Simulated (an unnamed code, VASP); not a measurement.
# MgGaSi: VASP beside the unnamed code

One calculation is typed for both programs; each brings its own data sets. How far apart do they land? The cell is taken from a series of runs on this material, whose earlier steps may have relaxed, scaled, displaced or heated it; both programs get it as it stands.

Method: plane waves, with VASP 6.6.1 beside it; PBE, in the unnamed code.

## Step 1: The structure

The structure is hexagonal, space group P-6m2 (No. 187). The conventional cell has a = 3.697 Å, b = 3.697 Å, c = 4.185 Å, α = 90.00°, β = 90.00°, γ = 120.00°. Ga has 3 Si at 2.13 Å and 6 Mg at 2.99 Å nearest. Nearest to Si lie 3 Ga at 2.13 Å and 6 Mg at 2.99 Å. Nearest to Mg lie 6 Ga at 2.99 Å and 6 Si at 2.99 Å. Farther neighbours are not listed.

Coordinates:

```xyz
3
Lattice="3.6970 0.0000 0.0000 -1.8485 3.2017 0.0000 0.0000 0.0000 4.1850" Properties=species:S:1:pos:R:3 pbc="T T T"
Ga    0.0000    2.1345    2.0925
Si    1.8485    1.0672    2.0925
Mg    0.0000    0.0000    0.0000
```

## Step 2: VASP: relaxation of cell and atoms, PBE

The relaxed volume is the usual yardstick between codes: in a stiff, nearly cubic crystal its relative difference is about their pressure difference at one cell divided by the bulk modulus.

Lines of VASP's logs that name or quote its potential files are left out.

Contents of INCAR:

```
  PREC = Accurate
  ENCUT = 600
  EDIFF = 1E-6
  ISMEAR = -1
  SIGMA = 0.05
  LREAL = F
  LASPH = T
  NELM = 60
  ALGO = Normal
  ISIF = 3
  LWAVE = F
  LCHARG = F
  GGA = PE
  IBRION = 2
  NSW = 90
  EDIFFG = -0.015
```

Contents of POSCAR:

```
MgGaSi
1.0
    3.6970000000      0.0000000000      0.0000000000
   -1.8485000000      3.2016959180      0.0000000000
    0.0000000000      0.0000000000      4.1850000000
Ga Si Mg
1 1 1
Direct
    0.3333333330      0.6666666670      0.5000000000
    0.6666666670      0.3333333330      0.5000000000
    0.0000000000      0.0000000000      0.0000000000
```

Contents of KPOINTS:

```
regular mesh
0
Gamma
  8 8 7
```

PAW data sets: Ga_d, Si and Mg (PBE family, release 64).

On the command line:

```
> mpirun -np 1 vasp_std > vasp.out
```

Numbers of over 12 decimals in the logs are rounded to 6 here.

What it wrote:

```text
[banner, memory and clock lines left out]
POSCAR found type information on POSCAR GaSiMg
 POSCAR found :  3 types and       3 ions
 LDA part: xc-table for (Slater+PW92), standard interpolation
 POSCAR, INCAR and KPOINTS ok, starting setup
 FFT: planning ... GRIDC
 FFT: planning ... GRID_SOFT
 FFT: planning ... GRID
 WAVECAR not read
 entering main loop
N       E                     dE             d eps       ncg     rms          rms(c)
DAV:   1     0.947941597152E+02    0.94794E+02   -0.99622E+03  1050   0.209E+03
DAV:   2    -0.227132385944E+01   -0.97065E+02   -0.94279E+02  1110   0.379E+02
DAV:   3    -0.899886645622E+01   -0.67275E+01   -0.66592E+01  1310   0.798E+01
DAV:   4    -0.911803021648E+01   -0.11916E+00   -0.11885E+00  1271   0.114E+01
DAV:   5    -0.912046228826E+01   -0.24321E-02   -0.24319E-02  1344   0.146E+00    0.507E+00
DAV:   6    -0.860656891040E+01    0.51389E+00   -0.73113E-01  1235   0.102E+01    0.288E+00
DAV:   7    -0.849024223414E+01    0.11633E+00   -0.44350E-01  1190   0.491E+00    0.929E-01
DAV:   8    -0.848614447591E+01    0.40978E-02   -0.28888E-02  1260   0.165E+00    0.184E-01
DAV:   9    -0.848602016596E+01    0.12431E-03   -0.13293E-03  1470   0.584E-01    0.803E-02
DAV:  10    -0.848600625017E+01    0.13916E-04   -0.10705E-04  1225   0.101E-01    0.233E-02
DAV:  11    -0.848600593553E+01    0.31464E-06   -0.10174E-05  1294   0.253E-02    0.991E-03
DAV:  12    -0.848600587974E+01    0.55793E-07   -0.57275E-07   835   0.908E-03
   1 F= -.84860059E+01 E0= -.84831679E+01  d E =-.848601E+01
[... from here on, the cycles between the ionic steps are left out ...]
   2 F= -.93029341E+01 E0= -.92954428E+01  d E =-.816928E+00
   3 F= -.95111421E+01 E0= -.95075872E+01  d E =-.102514E+01
   4 F= -.95111968E+01 E0= -.95076780E+01  d E =-.102519E+01
   5 F= -.95278538E+01 E0= -.95246765E+01  d E =-.166570E-01
   6 F= -.95424457E+01 E0= -.95385627E+01  d E =-.312489E-01
   7 F= -.95426617E+01 E0= -.95389718E+01  d E =-.314649E-01
   8 F= -.95426775E+01 E0= -.95391182E+01  d E =-.314807E-01
   9 F= -.95426830E+01 E0= -.95390665E+01  d E =-.314863E-01
  10 F= -.95428129E+01 E0= -.95394032E+01  d E =-.129825E-03
       N       E                     dE             d eps       ncg     rms          rms(c)
DAV:   1    -0.954309984109E+01   -0.28634E-03   -0.36763E-03  1380   0.116E+00    0.959E-02
DAV:   2    -0.954289427393E+01    0.20557E-03   -0.51714E-04  1300   0.484E-01    0.444E-02
DAV:   3    -0.954284276450E+01    0.51509E-04   -0.53401E-05  1365   0.138E-01    0.119E-02
DAV:   4    -0.954283590373E+01    0.68608E-05   -0.10645E-05  1265   0.468E-02    0.180E-03
DAV:   5    -0.954283577867E+01    0.12506E-06   -0.35478E-07   560   0.885E-03
  11 F= -.95428358E+01 E0= -.95393648E+01  d E =-.152740E-03
[... lines that VASP prints between these steps are left out, but for these:]
 ZBRENT: interpolating
 ZBRENT: accuracy reached
 ZBRENT: interpolating
 ZBRENT: interpolating
 ZBRENT: interpolating
 ZBRENT: accuracy reached
 reached required accuracy - stopping structural energy minimisation
```

OUTCAR, selected parts (step 2):

```text
 ion  position               nearest neighbor table
   1  0.333  0.667  0.500-   2 2.13   2 2.13   2 2.13   3 2.99   3 2.99   3 2.99   3 2.99   3 2.99
                             3 2.99
   2  0.667  0.333  0.500-   1 2.13   1 2.13   1 2.13   3 2.99   3 2.99   3 2.99   3 2.99   3 2.99
                             3 2.99
   3  0.000  0.000  0.000-   1 2.99   2 2.99   1 2.99   2 2.99   2 2.99   2 2.99   1 2.99   1 2.99
                             2 2.99   2 2.99   1 2.99   1 2.99

----------------------------------------------------------------------------------------

  volume of cell :      49.5365

  direct lattice vectors                    reciprocal lattice vectors
     3.697000000  0.000000000  0.000000000     0.270489586  0.156167235  0.000000000
    -1.848500000  3.201695918  0.000000000     0.000000000  0.312334471  0.000000000
     0.000000000  0.000000000  4.185000000     0.000000000  0.000000000  0.238948626

 Following reciprocal coordinates:
            Coordinates               Weight
  0.000000  0.000000  0.000000      1.000000
  0.125000  0.000000  0.000000      6.000000
  0.250000  0.000000  0.000000      6.000000
  0.375000 -0.000000  0.000000      6.000000
  0.500000  0.000000  0.000000      3.000000
  0.125000  0.125000  0.000000      6.000000
  0.250000  0.125000  0.000000     12.000000
  0.375000  0.125000  0.000000     12.000000
  0.250000  0.250000  0.000000      6.000000
  0.375000  0.250000  0.000000      6.000000
  0.000000  0.000000  0.142857      2.000000
  0.125000  0.000000  0.142857     12.000000
  0.250000  0.000000  0.142857     12.000000
  0.375000 -0.000000  0.142857     12.000000
  0.500000  0.000000  0.142857      6.000000
  0.125000  0.125000  0.142857     12.000000
  0.250000  0.125000  0.142857     24.000000
  0.375000  0.125000  0.142857     24.000000
  0.250000  0.250000  0.142857     12.000000
  0.375000  0.250000  0.142857     12.000000
  0.000000  0.000000  0.285714      2.000000
[...]
5      -9.9269      2.00000
      6      -3.3151      2.00000
      7      -2.3582      2.00000
      8      -0.1383      2.00000
      9       5.8355      0.00016
     10       7.2404      0.00000
     11       7.7601      0.00000
     12       8.8193      0.00000
     13       9.1903      0.00000

 k-point    11 :       0.0000    0.0000    0.1429
  band No.  band energies     occupation
      1     -10.0084      2.00000
      2     -10.0084      2.00000
      3     -10.0042      2.00000
      4      -9.9214      2.00000
      5      -9.9214      2.00000
      6      -5.8748      2.00000
      7       2.1308      2.00000
      8       4.0430      2.00000
      9       4.0430      2.00000
     10       5.5477      0.04800
     11       6.8807      0.00000
     12       6.8807      0.00000
     13       7.5025      0.00000

 k-point    12 :       0.1250    0.0000    0.1429
  band No.  band energies     occupation
      1     -10.0155      2.00000
      2     -10.0033      2.00000
      3      -9.9934      2.00000
      4      -9.9235      2.00000
      5      -9.9219      2.00000
      6      -5.7060      2.00000
      7       2.2854      2.00000
      8       2.5159      2.00000
      9       3.5999      2.00000
     10       5.8681      0.00008
     11       7.2570      0.00000
     12       7.6426      0.00000
     13       7.9133      0.00000

 k-point    13 :       0.2500    0.0000    0.1429
  band No.  band energies     occupation
      1     -10.0241      2.00000
      2      -9.9908      2.00000
      3      -9.9767      2.00000
      4      -9.9284      2.00000
      5      -9.9231      2.00000
      6      -5.2022      2.00000
      7       0.4800      2.00000
      8       2.8174      2.00000
      9       2.9085      2.00000
     10       5.0797      1.99302
     11       8.0083      0.00000
     12       8.6247      0.00000
     13       9.2618      0.00000

 [... further k-points ...]

------------------------ aborting loop because EDIFF is reached ----------------------------------------

  FORCE on cell =-STRESS in cart. coord.  units (eV):
  Direction    XX          YY          ZZ          XY          YZ          ZX
  --------------------------------------------------------------------------------------
  augment   115.91358   115.91370   117.08875     0.00010     0.00000    -0.00000
  -------------------------------------------------------------------------------------
  Total       -0.0189859     -0.0189859      0.0057682      0.0000000      0.0000000      0.0000000
  in kB       -0.5183608     -0.5183608      0.1574852      0.0000000      0.0000000      0.0000000
  external PRESSURE =      -0.2930788 kB  Pullay stress =       0.0000000 kB

 VOLUME and BASIS-vectors are now :
 -----------------------------------------------------------------------------
  energy-cutoff  :      600.00
  volume of cell :       58.68
      direct lattice vectors                 reciprocal lattice vectors
     4.120624360  0.000000000  0.000000000     0.242681670  0.140112327  0.000000000
    -2.060312180  3.568565375 -0.000000000     0.000000000  0.280224655 -0.000000000
    -0.000000000  0.000000000  3.990725314     0.000000000  0.000000000  0.250581015

 POSITION                                       TOTAL-FORCE (eV/Angst)
 -----------------------------------------------------------------------------------
     -0.00000      2.37904      1.99536         0.000000     -0.000000      0.000000
      2.06031      1.18952      1.99536        -0.000000      0.000000      0.000000
     -0.00000      0.00000     -0.00000        -0.000000      0.000000      0.000000
 -----------------------------------------------------------------------------------
    total drift:                                0.000004     -0.000002     -0.000000

  FREE ENERGIE OF THE ION-ELECTRON SYSTEM (eV)
  ---------------------------------------------------
  free  energy   TOTEN  =        -9.5428357787 eV

  energy  without entropy=       -9.5358938278  energy(sigma->0) =       -9.53936480

 reached required accuracy - stopping structural energy minimisation

[... 11 further parts left out ...]
```

CONTCAR:

```
MgGaSi
   1.00000000000000
     4.1206243597328882    0.0000000000000000    0.0000000000000000
    -2.0603121798664441    3.5685653752621338   -0.0000000000000000
    -0.0000000000000000    0.0000000000000000    3.9907253143577770
  Ga              Si              Mg
     1     1     1
Direct
     0.3333333329999988    0.6666666670000012    0.5000000000000000
     0.6666666670000012    0.3333333329999988    0.5000000000000000
     0.0000000000000000    0.0000000000000000    0.0000000000000000
```

## Step 3: unnamed code: relaxation of cell and atoms, PBE

The unnamed code runs on its PAW soft_1 files.

The same cell, functional, mesh and smearing now go to the unnamed code, which takes its cutoff from its data sets.

Contents of input.yaml:

```yaml
crystal:
  lattice:
    - [3.697, 0.0, 0.0]
    - [-1.8485, 3.201695918, 0.0]
    - [0.0, 0.0, 4.185]
  atoms:
    - { symbol: Ga, position: [0.333333333, 0.666666667, 0.5] }
    - { symbol: Si, position: [0.666666667, 0.333333333, 0.5] }
    - { symbol: Mg, position: [0.0, 0.0, 0.0] }
kpoints:
  mp_grid: { grid: [8, 8, 7] }
scf:
  occupations: { method: fermi_dirac, width: 0.05 }
hamiltonian:
  xc: pbe
  pseudopotentials: { kind: paw, paw: { folder: soft_1 } }
relax:
  f_tol: 0.015
  max_steps: 70
  cell: {}
output:
  forces: true
  stress: true
```

On the command line:

```
> dft run input.yaml --threads 4 --pin off --max-ram 8192MiB --backend cpu --events-out ev --progress --plain --runs-dir out
```

What it wrote:

```text
Engine: dft, aarch64-unknown-linux-gnu
Pseudopotentials: kind: paw
Pseudopotential: Ga, paw, valence charge 13, recommended cutoff 420 eV (normal), soft_1/Ga.paw
Pseudopotential: Si, paw, valence charge 4, recommended cutoff 420 eV (normal), soft_1/Si.paw
Pseudopotential: Mg, paw, valence charge 10, recommended cutoff 420 eV (normal), soft_1/Mg.paw
Functional definition: PBE
  parameter kappa = 0.804
  parameter beta = 0.066725
  exchange = pbe_x(kappa = kappa, mu = beta*pi^2/3)
  correlation = pbe_c(beta = beta)
Crystal: 3 atoms, lattice volume = 49.536 Å³
Basis set: ecut = 420 eV, 997 PW (Γ), exchange–correlation on 50×50×60 points (8 copies of the dense FFT grid, shifted against one another)
Bands: 18, of which v1, the nominal top of the filled ones, is band 14 counted from 1 (13 counted from 0)
Symmetry: 12 space group operations
Space group: P-6m2 (ITA 187), of the structure as read, at distance tolerance 3.7e-5 Å
k-points: 40 of 448 (time reversal used)
Non-local potential: Ga, projectors of the file, l = 0: 2, l = 1: 2, l = 2: 3, l = 3: 1
Non-local potential: Si, projectors of the file, l = 0: 2, l = 1: 2, l = 2: 1
Non-local potential: Mg, projectors of the file, l = 0: 3, l = 1: 2, l = 2: 1
PAW form: soft (Blöchl's): semilocal exchange-correlation on the pseudo side does not see the compensation charge
PAW one-centre angular grid: Ga, 590 points (default); XC on 64 Gauss nodes
PAW one-centre angular grid: Si, 110 points (default); XC on 64 Gauss nodes
PAW one-centre angular grid: Mg, 110 points (default); XC on 64 Gauss nodes
Initial density: superposition of atomic densities (chi_scale 0.1, normalization cell, long waves kept (reshape's long-wave potential 0.00 eV rms))
Initial wavefunctions: pseudopotential atomic-orbital guess
Functional: x = pbe(κ = 0.804, μ = 0.219515), c = pbe(β = 0.066725)
SCF iter   1: F=—  HF=-6341.555357 eV  |F-HF|=—  |Δ(HF+E_count)|=         —  Δρ=4.58e-2  dr2=1.07e0  ethr=3.10e-3  ⟨swp⟩=6.2  Hψ=4150  notcnv=0
preconditioner: auto → none  [metal: Δε(μ)=0.053 eV  Ē_g=13.795 eV  σ=0.050 eV  W_gap=0.26  n_scr=8 (ndim 8)  ℏωp=23.0 eV  f_vac=0.000  D(μ)=1.15/eV (n_scr^D=8)  sad-step TF]
SCF iter   2: F=—  HF=-6341.343978 eV  |F-HF|=—  |Δ(HF+E_count)|=   2.11e-1  Δρ=2.62e-2  dr2=3.64e-1  ethr=3.10e-3  ⟨swp⟩=2.0  Hψ=1593  notcnv=0  defer=8
SCF iter   3: F=—  HF=-6341.313568 eV  |F-HF|=—  |Δ(HF+E_count)|=   3.04e-2  Δρ=1.15e-2  dr2=6.59e-2  ethr=1.35e-3  ⟨swp⟩=3.1  Hψ=1420  notcnv=0  defer=8
SCF iter   4: F=—  HF=-6341.279171 eV  |F-HF|=—  |Δ(HF+E_count)|=   3.44e-2  Δρ=3.16e-3  dr2=2.27e-3  ethr=2.44e-4  ⟨swp⟩=2.5  Hψ=1590  notcnv=0  defer=7
SCF iter   5: F=—  HF=-6341.281111 eV  |F-HF|=—  |Δ(HF+E_count)|=   1.94e-3  Δρ=8.01e-4  dr2=1.39e-4  ethr=8.41e-6  ⟨swp⟩=2.0  Hψ=1077  notcnv=0  defer=7
SCF iter   6: F=—  HF=-6341.281114 eV  |F-HF|=—  |Δ(HF+E_count)|=   3.64e-6  Δρ=5.52e-5  dr2=2.02e-6  ethr=5.16e-7  ⟨swp⟩=2.1  Hψ=1061  notcnv=0  defer=7
SCF iter   7: F=—  HF=-6341.281077 eV  |F-HF|=—  |Δ(HF+E_count)|=   3.75e-5  Δρ=7.74e-6  dr2=3.18e-8  ethr=3.70e-10  ⟨swp⟩=3.6  Hψ=3261  notcnv=0
SCF iter   8: F=-6341.281077 eV  HF=-6341.281077 eV  |F-HF|=1.40e-10  |Δ(HF+E_count)|=   2.07e-8  Δρ=8.77e-7  dr2=3.25e-10  ethr=1.18e-10  ⟨swp⟩=2.0  Hψ=2519  notcnv=0
SCF 1 converged in 8 iterations: F = -6341.281077 eV  dr2 = 3.25e-10
  greatest PAW one-centre occupation: 1.000 electrons in one spin orbital (limit 2), on the Mg atom at site 2 (counted from 0), in its partial waves of l = 0
relax step   1: F+E_penalty+E_count = -6341.28107674 eV  Δ(F+E_penalty+E_count) = +0.000e0 eV  max|allowed force component| = 1.295e-16 eV/Å  Δτ_max = 0.0000 Å  P = +24.490 GPa  Ω = 49.536 Å³  (8 SCF iters, dr2 threshold 1.00e-7 eV, accepted)
[...]
relax step   8: F+E_penalty+E_count = -6342.34435092 eV  Δ(F+E_penalty+E_count) = -1.180e-4 eV  max|allowed force component| = 2.217e-17 eV/Å  Δτ_max = 0.0000 Å  P = -0.012 GPa  Ω = 58.795 Å³  energy of the carried Pulay correction = -9.895e-4 eV  (6 SCF iters, dr2 threshold 4.44e-8 eV, accepted)
[...]
relax step   9: F+E_penalty+E_count = -6342.34821347 eV  Δ(F+E_penalty+E_count) = -3.863e-3 eV  max|allowed force component| = 2.274e-17 eV/Å  Δτ_max = 0.0000 Å  P = +0.120 GPa  Ω = 58.795 Å³  stress off target by 1.74e-1 GPa  SCF on the basis re-selected at this cell (its energy is not comparable with the rows above)  (9 SCF iters)
[...]
relax step  10: F+E_penalty+E_count = -6342.34826465 eV  Δ(F+E_penalty+E_count) = -5.117e-5 eV  max|allowed force component| = 1.388e-17 eV/Å  Δτ_max = 0.0000 Å  P = -0.002 GPa  Ω = 58.880 Å³  energy of the carried Pulay correction = -1.004e-5 eV  (5 SCF iters, dr2 threshold 7.57e-8 eV, accepted)
[...]
relax step  11: F+E_penalty+E_count = -6342.34827652 eV  Δ(F+E_penalty+E_count) = -1.187e-5 eV  max|allowed force component| = 1.812e-17 eV/Å  Δτ_max = 0.0000 Å  P = -0.002 GPa  Ω = 58.880 Å³  stress off target by 9.12e-3 GPa  SCF on the basis re-selected at this cell (its energy is not comparable with the rows above)  (6 SCF iters)
basis re-selected at this cell: Δ(F+E_penalty+E_count) = -1.187e-5 eV, ΔP = -0.000 GPa vs the last step (what re-selecting the basis moved, of the pressure what is left beyond the Pulay correction that the steps carried, after the strain that the cell walked since its last selection, with what the two solves' SCF thresholds leave and, on support functions, any second-order correction that the steps lacked; it is no m [...]
SCF converged after 6 iterations
Free energy (F): -6342.348277 eV
Harris-Foulkes:  -6342.348277 eV  (|F-HF|=7.28e-12)
Internal energy: -6342.341745 eV  (E = F + TS)
E sigma→0 (E₀):  -6342.345011 eV
Entropy (-TS):   -0.006531 eV (-2.177 meV/atom)
Fermi energy:    7.953142 eV
--- Per-component energies (eV) ---
  E_band       = -396.926155
  E_kinetic    = 221.666320
  E_local      = -3279.352233  (includes V_loc(G=0)·N_el)
  E_nonlocal   = 123.805552
  E_hartree    = 1562.629154
  E_xc         = -146.261297
  E_vxc        = -137.889468  (∫ρ·V_xc dr)
  E_paw        = -2802.756643  (= ΣΔE_a)
  E_vpaw       = -450.414397  (= ΣTr[D̂ρ^β])
  E_aug_tail   = -0.000279  (compensation charges beyond the density's cutoff)
  E_ewald      = -2022.072319
  E_smearing   = -0.006531  (= −TS)
  E_closure    = 0.000000  (closes the sum)
  Σ components = -6342.348277   (vs F -6342.348277, Δ=0.00e0)
--- Forces (eV/Å), atoms counted from 1 ---
  atom   1  Ga     0.00000000    -0.00000000    -0.00000000
  atom   2  Si     0.00000000    -0.00000000    -0.00000000
  atom   3  Mg     0.00000000    -0.00000000    -0.00000000
  max |Σ_I F_I| component: 7.17e-17 eV/Å
--- Stress (GPa, compression-positive) ---
        0.001738      -0.000000       0.000000
       -0.000000       0.001738       0.000000
        0.000000       0.000000      -0.009116
  P = ⅓ Tr σ = -0.0019 GPa (-0.019 kbar)
--- Relaxed structure (9 steps of the walk, 9 accepted, 2 SCFs on fresh bases) ---
  F+E_penalty+E_count = -6342.34827652 eV   max|allowed force component| = 1.812e-17 eV/Å   (the final SCF, on the basis selected at the relaxed cell)
  cell:  # Å, volume = 58.8802 Å³
    - [4.119754, 0, -4.8942873344045515e-18]
    - [-2.059877, 3.567812, 2.447143667202275e-18]
    - [-5.540327966950161e-18, 0, 4.005860]
  atoms:
    - { symbol: Ga, position: [0.333333, 0.666667, 0.500000] }
    - { symbol: Si, position: [0.666667, 0.333333, 0.500000] }
    - { symbol: Mg, position: [0, 0, 0] }
```

The job ended after 9.6 s (4 threads of Arm Neoverse V2, shared host; peak memory 0.39 GiB).

In the SCF lines HF is the Harris–Foulkes energy and dr2 the Hartree energy of the density residual, in eV; the loop may stop once dr2 is under the threshold and the program's other checks hold. Hψ counts applications of the Hamiltonian.

## Step 4: Side by side

Known differences besides the potentials themselves: the data sets hold 27 valence electrons in the unnamed code (on its PAW soft_1 files) and 19 in VASP; the cutoff is 420 eV in the unnamed code and 600 eV in VASP; the unnamed code adds a Pulay correction to the stress that steers its cell, VASP none. Total energies have different zeros and are not compared.

The two programs side by side:

```tsv
quantity	unnamed code	VASP	difference
volume (Å³)	58.88	58.68	+0.34 %
edge a after relaxation, in the typed setting (Å)	4.120	4.121	-0.02 %
edge c after relaxation, in the typed setting (Å)	4.006	3.991	+0.38 %
```

## Step 5: Summary of results

| Quantity | Value |
| --- | --- |
| difference in edge c after relaxation, in the typed setting (relaxation of cell and atoms, PBE) | 0.38 % |

In words: The difference in edge c after relaxation, in the typed setting is 0.38 % (relaxation of cell and atoms, PBE), within the 1.2 % picked in this series as the mark of a large difference, as far as the stopping tolerances let one tell. The data sets hold unlike numbers of valence electrons (27 in the unnamed code and 19 in VASP), so part of the differences may come from the potentials. Such differences can come from data sets, numerical settings and the points named under the comparisons, not from the functional's error against experiment.

[Lines on the potential files, build, host, timing and source positions are cut from VASP's logs without a mark.]

[Logs are printed without paths, hosts, clocks, repeated set-up lines and the standing remarks that a program may print on its own settings, such as how far it seeks lower states.]

[Hosts, paths, dates, database ids (printed as entryN), source tags and the programs' standing remarks are cut or masked in the printed files.]

[VASP runs that did not converge can be left out without a line of their own.]
